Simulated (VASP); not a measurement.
OSZICAR of a VASP run on Tb (hcp cell with the atoms slightly displaced):

**OSZICAR**
```
       N       E                     dE             d eps       ncg     rms          rms(c)
DAV:   1     0.177890003690E+03    0.17789E+03   -0.76975E+03  1496   0.683E+02
DAV:   2     0.733431932688E+01   -0.17056E+03   -0.15782E+03  1563   0.177E+02
DAV:   3    -0.116834817416E+02   -0.19018E+02   -0.18637E+02  1854   0.561E+01
DAV:   4    -0.122314319163E+02   -0.54795E+00   -0.54390E+00  1621   0.857E+00
DAV:   5    -0.122477764565E+02   -0.16345E-01   -0.16342E-01  1772   0.130E+00    0.324E+02
DAV:   6    -0.483783121241E+02   -0.36131E+02   -0.24331E+02  1608   0.920E+01    0.324E+02
DAV:   7    -0.146996364977E+02    0.33679E+02   -0.88463E+01  1512   0.376E+01    0.145E+02
DAV:   8    -0.376862964261E+02   -0.22987E+02   -0.15715E+02  1462   0.737E+01    0.162E+02
DAV:   9    -0.115470823090E+02    0.26139E+02   -0.12889E+01  1452   0.211E+01    0.100E+02
DAV:  10    -0.118854294684E+02   -0.33835E+00   -0.13587E+01  1613   0.168E+01    0.683E+01
DAV:  11    -0.140002660726E+02   -0.21148E+01   -0.22116E+01  1510   0.201E+01    0.843E+01
DAV:  12    -0.983426235708E+01    0.41660E+01   -0.19948E+00  1536   0.907E+00    0.601E+01
DAV:  13    -0.107437433897E+02   -0.90948E+00   -0.30129E-01  1557   0.251E+00    0.717E+01
DAV:  14    -0.107132584731E+02    0.30485E-01   -0.12183E-01  1544   0.205E+00    0.731E+01
DAV:  15    -0.111552672739E+02   -0.44201E+00   -0.52260E-02  1572   0.144E+00    0.726E+01
DAV:  16    -0.113276360959E+02   -0.17237E+00   -0.38638E-02  1656   0.136E+00    0.716E+01
DAV:  17    -0.115488014327E+02   -0.22117E+00   -0.64358E-02  1579   0.165E+00    0.696E+01
DAV:  18    -0.117292627001E+02   -0.18046E+00   -0.22090E-01  1453   0.209E+00    0.613E+01
DAV:  19    -0.121733483213E+02   -0.44409E+00   -0.86794E-02  1595   0.139E+00    0.584E+01
DAV:  20    -0.119702665601E+02    0.20308E+00   -0.87474E-01  1513   0.346E+00    0.348E+01
DAV:  21    -0.127137434574E+02   -0.74348E+00   -0.28701E-01  1392   0.411E+00    0.388E+01
DAV:  22    -0.124525773131E+02    0.26117E+00   -0.23381E-01  1514   0.211E+00    0.437E+01
DAV:  23    -0.120952140336E+02    0.35736E+00   -0.16085E-01  1498   0.160E+00    0.450E+01
DAV:  24    -0.118612676133E+02    0.23395E+00   -0.26891E-01  1583   0.237E+00    0.454E+01
DAV:  25    -0.119452851020E+02   -0.84017E-01   -0.18000E-01  1450   0.251E+00    0.526E+01
DAV:  26    -0.120543404665E+02   -0.10906E+00   -0.36094E-01  1532   0.321E+00    0.553E+01
DAV:  27    -0.120888366454E+02   -0.34496E-01   -0.87467E-02  1523   0.152E+00    0.568E+01
DAV:  28    -0.119794200685E+02    0.10942E+00   -0.48397E-02  1484   0.109E+00    0.570E+01
DAV:  29    -0.117828641670E+02    0.19656E+00   -0.76943E-02  1465   0.132E+00    0.566E+01
DAV:  30    -0.117695542221E+02    0.13310E-01   -0.44743E-03  1542   0.287E-01    0.569E+01
DAV:  31    -0.116060266513E+02    0.16353E+00   -0.37857E-02  1407   0.111E+00    0.561E+01
DAV:  32    -0.111569708586E+02    0.44906E+00   -0.34442E-01  1402   0.481E+00    0.445E+01
DAV:  33    -0.114077846237E+02   -0.25081E+00   -0.33831E-01  1476   0.264E+00    0.412E+01
DAV:  34    -0.118334816028E+02   -0.42570E+00   -0.16070E-01  1472   0.183E+00    0.462E+01
DAV:  35    -0.118076856200E+02    0.25796E-01   -0.89666E-02  1667   0.148E+00    0.486E+01
DAV:  36    -0.118214007183E+02   -0.13715E-01   -0.66353E-02  1519   0.163E+00    0.559E+01
DAV:  37    -0.112426191605E+02    0.57878E+00   -0.14499E-01  1568   0.145E+00    0.583E+01
DAV:  38    -0.107155042691E+02    0.52711E+00   -0.12587E-01  1746   0.115E+00    0.606E+01
DAV:  39    -0.102772048585E+02    0.43830E+00   -0.78743E-02  1578   0.105E+00    0.623E+01
DAV:  40    -0.981361699612E+01    0.46359E+00   -0.56170E-02  1580   0.110E+00    0.625E+01
DAV:  41    -0.931352418740E+01    0.50009E+00   -0.65090E-02  1493   0.148E+00    0.617E+01
DAV:  42    -0.914849958878E+01    0.16502E+00   -0.23428E-02  1649   0.976E-01    0.616E+01
DAV:  43    -0.883516836850E+01    0.31333E+00   -0.38138E-02  1581   0.127E+00    0.572E+01
DAV:  44    -0.894749354290E+01   -0.11233E+00   -0.21041E-02  1508   0.590E-01    0.560E+01
DAV:  45    -0.895213896197E+01   -0.46454E-02   -0.19517E-02  1544   0.578E-01    0.533E+01
DAV:  46    -0.871002961164E+01    0.24211E+00   -0.51240E-02  1492   0.172E+00    0.453E+01
DAV:  47    -0.932767989888E+01   -0.61765E+00   -0.77615E-02  1461   0.134E+00    0.421E+01
DAV:  48    -0.987790786479E+01   -0.55023E+00   -0.79147E-02  1482   0.965E-01    0.408E+01
DAV:  49    -0.102589186790E+02   -0.38101E+00   -0.73928E-02  1626   0.177E+00    0.421E+01
DAV:  50    -0.103838070564E+02   -0.12489E+00   -0.50995E-02  1472   0.159E+00    0.454E+01
DAV:  51    -0.934007791584E+01    0.10437E+01   -0.10912E+00  1452   0.693E+00    0.460E+01
DAV:  52    -0.981920551487E+01   -0.47913E+00   -0.10375E+00  1490   0.457E+00    0.485E+01
DAV:  53    -0.980024917575E+01    0.18956E-01   -0.31261E-01  1600   0.268E+00    0.471E+01
DAV:  54    -0.975220734949E+01    0.48042E-01   -0.77016E-02  1536   0.111E+00    0.468E+01
DAV:  55    -0.976309944603E+01   -0.10892E-01   -0.70886E-02  1532   0.131E+00    0.462E+01
DAV:  56    -0.903434755485E+01    0.72875E+00   -0.44598E-01  1477   0.290E+00    0.462E+01
DAV:  57    -0.916629455276E+01   -0.13195E+00   -0.10717E-01  1508   0.326E+00    0.417E+01
DAV:  58    -0.876750439553E+01    0.39879E+00   -0.27273E-01  1517   0.416E+00    0.378E+01
DAV:  59    -0.836944911843E+01    0.39806E+00   -0.22723E-01  1516   0.201E+00    0.391E+01
DAV:  60    -0.840813276229E+01   -0.38684E-01   -0.72476E-02  1543   0.175E+00    0.386E+01
DAV:  61    -0.817051766232E+01    0.23762E+00   -0.51817E-02  1542   0.115E+00    0.399E+01
DAV:  62    -0.797479411094E+01    0.19572E+00   -0.37371E-02  1549   0.750E-01    0.409E+01
DAV:  63    -0.791667813651E+01    0.58116E-01   -0.13638E-02  1603   0.505E-01    0.415E+01
DAV:  64    -0.754597422060E+01    0.37070E+00   -0.44079E-02  1564   0.649E-01    0.421E+01
DAV:  65    -0.786758032486E+01   -0.32161E+00   -0.42363E-02  1501   0.149E+00    0.429E+01
DAV:  66    -0.100600521421E+02   -0.21925E+01   -0.87671E-01  1423   0.447E+00    0.387E+01
DAV:  67    -0.103888414165E+02   -0.32879E+00   -0.10225E-01  1625   0.169E+00    0.367E+01
DAV:  68    -0.105187542090E+02   -0.12991E+00   -0.32281E-02  1574   0.715E-01    0.361E+01
DAV:  69    -0.107129566519E+02   -0.19420E+00   -0.32076E-02  1543   0.114E+00    0.351E+01
DAV:  70    -0.108261375754E+02   -0.11318E+00   -0.15545E-02  1508   0.508E-01    0.349E+01
DAV:  71    -0.114079918780E+02   -0.58185E+00   -0.27421E-01  1402   0.295E+00    0.322E+01
DAV:  72    -0.118081944603E+02   -0.40020E+00   -0.14123E-01  1482   0.141E+00    0.315E+01
DAV:  73    -0.119577938792E+02   -0.14960E+00   -0.59835E-02  1513   0.871E-01    0.312E+01
DAV:  74    -0.120316672787E+02   -0.73873E-01   -0.42506E-02  1647   0.909E-01    0.313E+01
DAV:  75    -0.120337619878E+02   -0.20947E-02   -0.36024E-02  1538   0.840E-01    0.317E+01
DAV:  76    -0.118847673880E+02    0.14899E+00   -0.70707E-01  1392   0.336E+00    0.317E+01
DAV:  77    -0.117179987223E+02    0.16677E+00   -0.11257E-01  1599   0.147E+00    0.319E+01
DAV:  78    -0.116897649435E+02    0.28234E-01   -0.21957E-02  1605   0.594E-01    0.321E+01
DAV:  79    -0.116737616718E+02    0.16003E-01   -0.95633E-03  1511   0.362E-01    0.324E+01
DAV:  80    -0.114768118904E+02    0.19695E+00   -0.37993E-02  1481   0.808E-01    0.329E+01
DAV:  81    -0.112360380129E+02    0.24077E+00   -0.19735E-01  1450   0.313E+00    0.348E+01
DAV:  82    -0.108012090975E+02    0.43483E+00   -0.18204E-01  1492   0.187E+00    0.317E+01
DAV:  83    -0.106051092437E+02    0.19610E+00   -0.29813E-01  1542   0.236E+00    0.302E+01
DAV:  84    -0.110620745778E+02   -0.45697E+00   -0.15930E-01  1503   0.168E+00    0.308E+01
DAV:  85    -0.111541792464E+02   -0.92105E-01   -0.66272E-02  1490   0.141E+00    0.313E+01
DAV:  86    -0.112092944986E+02   -0.55115E-01   -0.34758E-01  1502   0.476E+00    0.352E+01
DAV:  87    -0.107143630676E+02    0.49493E+00   -0.13657E-01  1472   0.146E+00    0.373E+01
DAV:  88    -0.108692874123E+02   -0.15492E+00   -0.76887E-02  1481   0.126E+00    0.379E+01
DAV:  89    -0.111046845221E+02   -0.23540E+00   -0.81490E-02  1532   0.101E+00    0.387E+01
DAV:  90    -0.116071987441E+02   -0.50251E+00   -0.24658E-01  1507   0.191E+00    0.378E+01
DAV:  91    -0.120449465427E+02   -0.43775E+00   -0.19447E+00  1517   0.726E+00    0.296E+01
DAV:  92    -0.122842536789E+02   -0.23931E+00   -0.22801E-01  1465   0.273E+00    0.293E+01
DAV:  93    -0.123927175528E+02   -0.10846E+00   -0.57087E-02  1615   0.122E+00    0.282E+01
DAV:  94    -0.124220259856E+02   -0.29308E-01   -0.47884E-02  1465   0.117E+00    0.262E+01
DAV:  95    -0.125410200343E+02   -0.11899E+00   -0.12653E-01  1472   0.169E+00    0.262E+01
DAV:  96    -0.121950894128E+02    0.34593E+00   -0.48757E-01  1462   0.412E+00    0.277E+01
DAV:  97    -0.123359426290E+02   -0.14085E+00   -0.73480E-02  1442   0.131E+00    0.286E+01
DAV:  98    -0.124094566492E+02   -0.73514E-01   -0.55746E-02  1447   0.984E-01    0.291E+01
DAV:  99    -0.124815033085E+02   -0.72047E-01   -0.41004E-02  1526   0.663E-01    0.300E+01
DAV: 100    -0.123927426387E+02    0.88761E-01   -0.53134E-02  1449   0.775E-01
   1 F= -.12392743E+02 E0= -.12387188E+02  d E =-.166625E-01  mag=    12.8699
```

Task: Which electronic solver shows in the log?

Result: It is blocked Davidson (ALGO = Normal, or the opening steps of other solvers). The INCAR had ALGO = Normal.

Task: How was spin treated?

Result: Collinear spin (ISPIN = 2): the summary line carries one mag value, 12.87 μB in the cell.

Task: Can the final energy be trusted as converged?

Result: Convergence was not reached. It stopped with EDIFF = 1E-6, NELM = 100 (revPBE GGA, plane waves, VASP's PBE PAW potentials (set 64)).   The run has a spin-polarised start.

The structure is a computed database's hcp Tb entry with its atoms moved slightly off their symmetric sites; how it stands against other phases isn't given here. The cell was not relaxed at this level. The k-mesh is coarse (spacing up to 0.99 per Å, 2π included), so the numbers may not be converged in it. The run is one of a series of settings (ENCUT = 150, ISMEAR = 1, SIGMA = 0.2, KPOINTS 2×2×2 Γ-centred mesh shifted by (0.5, 0.5, 0.5) against the base run), some of them coarse on purpose.
